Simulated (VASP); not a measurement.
## A VASP 6.6.1 single-point calculation on YP

INCAR

```
NELMIN = 8
NBANDS = 15
SIGMA = 0.02
LREAL = .FALSE.
NELM = 52
GGA = CA
NSW = 0
ISIF = 2
IBRION = -1
LASPH = .TRUE.
ISMEAR = -1
LCHARG = .FALSE.
PREC = Accurate
ENCUT = 520
LWAVE = .FALSE.
EDIFF = 1E-7
```

KPOINTS

```
KPOINTS created by Atomic Simulation Environment
0
Monkhorst-Pack
6 6 6
0 0 0
```

POSCAR

```
Y  P
 1.0000000000000000
     0.0004000000000000    2.8831000000000002    2.8532999999999999
     2.8454999999999999   -0.0065000000000000    2.8601000000000001
     2.8834000000000000    2.9279000000000002   -0.0444000000000000
 Y   P
   1   1
Cartesian
  2.9133795500000002  3.0424858600000002  5.5877303800000000
  2.9780693700000000  3.0267647700000002  2.9152861500000000
```

The recommended LDA PAW datasets give the neutral cell 16 valence electrons.

Command

```
mpirun -np 1 vasp_std
```

OSZICAR

```
N       E                     dE             d eps       ncg     rms          rms(c)
DAV:   1     0.439486737024E+02    0.43949E+02   -0.73750E+03  3240   0.983E+02
DAV:   2    -0.143247618760E+02   -0.58273E+02   -0.54480E+02  4249   0.195E+02
DAV:   3    -0.174054710893E+02   -0.30807E+01   -0.30543E+01  5159   0.315E+01
DAV:   4    -0.174801269999E+02   -0.74656E-01   -0.74634E-01  3944   0.503E+00
DAV:   5    -0.174814734140E+02   -0.13464E-02   -0.13464E-02  4842   0.571E-01    0.269E+01
DAV:   6    -0.162242720180E+02    0.12572E+01   -0.17431E+00  3737   0.764E+00    0.210E+01
DAV:   7    -0.161549244137E+02    0.69348E-01   -0.42544E-01  4925   0.391E+00    0.816E+00
DAV:   8    -0.161454711780E+02    0.94532E-02   -0.83902E-02  3898   0.167E+00    0.557E-01
DAV:   9    -0.161438640148E+02    0.16072E-02   -0.89620E-03  3812   0.592E-01    0.355E-01
DAV:  10    -0.161434860060E+02    0.37801E-03   -0.11858E-03  3741   0.289E-01    0.244E-01
DAV:  11    -0.161434763895E+02    0.96165E-05   -0.17502E-04  4116   0.110E-01    0.739E-02
DAV:  12    -0.161434775361E+02   -0.11466E-05   -0.25638E-05  4136   0.370E-02    0.282E-02
DAV:  13    -0.161434756729E+02    0.18632E-05   -0.24047E-06  4021   0.115E-02    0.274E-02
DAV:  14    -0.161434754285E+02    0.24440E-06   -0.10612E-06  4182   0.681E-03    0.269E-03
DAV:  15    -0.161434754315E+02   -0.29720E-08   -0.72126E-08  2268   0.194E-03
   1 F= -.16143475E+02 E0= -.16143434E+02  d E =-.834079E-04
```

From OUTCAR

```
k-points           NKPTS =    108   k-points in BZ     NKDIM =    108   number of bands    NBANDS=     15

   NELECT =      16.0000    total number of electrons

   dimension x,y,z NGX =    30 NGY =   30 NGZ =   32
   dimension x,y,z NGXF=    60 NGYF=   60 NGZF=   64

  energy-cutoff  :      520.00
  volume of cell :       47.96
      direct lattice vectors                 reciprocal lattice vectors
     0.000400000  2.883100000  2.853300000    -0.174590258  0.174576796  0.174095775
     2.845500000 -0.006500000  2.860100000     0.176850114 -0.171534225  0.173300944
     2.883400000  2.927900000 -0.044400000     0.172311451  0.169255325 -0.171047192

 k-points in reciprocal lattice and weights: KPOINTS created by Atomic Simulation Env
   0.08333333  0.08333333  0.08333333       0.009
   0.25000000  0.08333333  0.08333333       0.009
   0.41666667  0.08333333  0.08333333       0.009
  -0.41666667  0.08333333  0.08333333       0.009
  -0.25000000  0.08333333  0.08333333       0.009
  -0.08333333  0.08333333  0.08333333       0.009
   0.08333333  0.25000000  0.08333333       0.009
   0.25000000  0.25000000  0.08333333       0.009
   ...

 E-fermi :   3.9914

 k-point     1 :       0.0833    0.0833    0.0833
  band No.  band energies     occupation
      1     -38.0830      2.00000
      2     -18.1510      2.00000
      3     -18.1397      2.00000
      4     -18.1304      2.00000
      5      -6.1092      2.00000
      6       3.3792      2.00000
      7       3.7956      1.99989
      8       3.9169      1.95290
      9       5.3909      0.00000
     10       5.6848      0.00000
     11       5.7478      0.00000
     12       6.7134      0.00000
     13       6.9718      0.00000
     14       8.2727      0.00000
     15      12.2329      0.00000

 k-point     2 :       0.2500    0.0833    0.0833
  band No.  band energies     occupation
      1     -38.0785      2.00000
      2     -18.2148      2.00000
      3     -18.1478      2.00000
      4     -18.1430      2.00000
      5      -5.7262      2.00000
      6       2.0674      2.00000
      7       2.9158      2.00000
      8       3.1823      2.00000
      9       5.6454      0.00000
     10       6.1610      0.00000
     11       6.3271      0.00000
     12       7.4370      0.00000
     13       8.7536      0.00000
     14       9.8510      0.00000
     15      13.1447      0.00000

 k-point     3 :       0.4167    0.0833    0.0833
  band No.  band energies     occupation
      1     -38.0716      2.00000
      2     -18.3138      2.00000
      3     -18.1624      2.00000
      4     -18.1557      2.00000
      5      -5.0236      2.00000
      6       0.5253      2.00000
      7       2.1735      2.00000
      8       2.3864      2.00000
      9       6.4951      0.00000
     10       6.8472      0.00000
     11       7.5951      0.00000
     12       9.3210      0.00000
     13       9.4898      0.00000
     14      11.0242      0.00000
     15      12.4741      0.00000

 ...

  Total       -2.2870406     -2.7999240     -1.3897883     -0.2263442      0.2680918      0.0929016
  in kB      -76.3979985    -93.5307332    -46.4255185     -7.5609705      8.9555378      3.1033552
  external PRESSURE =     -72.1180834 kB  Pullay stress =       0.0000000 kB

 POSITION                                       TOTAL-FORCE (eV/Angst)
 -----------------------------------------------------------------------------------
      2.91338      3.04249      5.58773         0.134140     -0.126879      0.842552
      2.97807      3.02676      2.91529        -0.134140      0.126879     -0.842552
 -----------------------------------------------------------------------------------
    total drift:                               -0.000051      0.000042      0.000026

  FREE ENERGIE OF THE ION-ELECTRON SYSTEM (eV)
  ---------------------------------------------------
  free  energy   TOTEN  =       -16.1434754315 eV

  energy  without entropy=      -16.1433920236  energy(sigma->0) =      -16.14343373
```

It converged. Results: gap between bands v and c on the k mesh 0.15 eV; least direct gap on the k mesh 0.85 eV; pressure -7.2 GPa; largest force 0.86 eV/Å. Band v is the last that the valence electrons fill when counted band by band, and c is the next.

The shifted mesh misses Γ, so a band edge there is missed.

On sound settings LDA gives a gap of -0.38 eV on its mesh and a pressure of -7.3 GPa for the intended cell.

The run took about 73 s on one core of a shared host (Intel Xeon Platinum 8488C) and held 0.23 GiB at most.
